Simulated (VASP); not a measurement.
OSZICAR of a VASP run on AlN (space group P6_3mc):

**OSZICAR**
```
       N       E                     dE             d eps       ncg     rms          rms(c)
DAV:   1     0.399605380731E+02    0.39961E+02   -0.65054E+03   504   0.959E+02
DAV:   2    -0.311962369217E+02   -0.71157E+02   -0.65765E+02   728   0.196E+02
DAV:   3    -0.344873724790E+02   -0.32911E+01   -0.32784E+01   648   0.453E+01
DAV:   4    -0.345107734739E+02   -0.23401E-01   -0.23398E-01   564   0.454E+00
DAV:   5    -0.345110951617E+02   -0.32169E-03   -0.32167E-03   636   0.536E-01    0.122E+01
DAV:   6    -0.297506495997E+02    0.47604E+01   -0.16818E+01   580   0.304E+01    0.440E+00
DAV:   7    -0.297564742949E+02   -0.58247E-02   -0.61337E-01   556   0.594E+00    0.301E+00
DAV:   8    -0.297510485976E+02    0.54257E-02   -0.74261E-02   524   0.269E+00    0.499E-01
DAV:   9    -0.297463050849E+02    0.47435E-02   -0.19503E-02   620   0.102E+00    0.245E-01
DAV:  10    -0.297468339339E+02   -0.52885E-03   -0.21570E-03   576   0.352E-01    0.141E-01
DAV:  11    -0.297467658545E+02    0.68079E-04   -0.19576E-04   584   0.106E-01    0.345E-02
DAV:  12    -0.297467672313E+02   -0.13768E-05   -0.62486E-06   556   0.246E-02    0.692E-03
DAV:  13    -0.297467667527E+02    0.47860E-06   -0.58485E-06   584   0.176E-02
   1 F= -.29746767E+02 E0= -.29746767E+02  d E =-.194970E-11
```

### Question
Which electronic solver shows in the log?

### Answer
It is blocked Davidson (ALGO = Normal, or the opening steps of other solvers). The INCAR had ALGO = Normal.

### Question
Can the final energy be trusted as converged?

### Answer
The calculation finished and met its thresholds. It stopped with EDIFF = 1E-6, NELM = 100 (PBE GGA, plane waves, VASP's PBE PAW potentials (set 64)).

The structure comes from a computed database's AlN entry; how it stands against other phases isn't given here. The cell was not relaxed at this level.
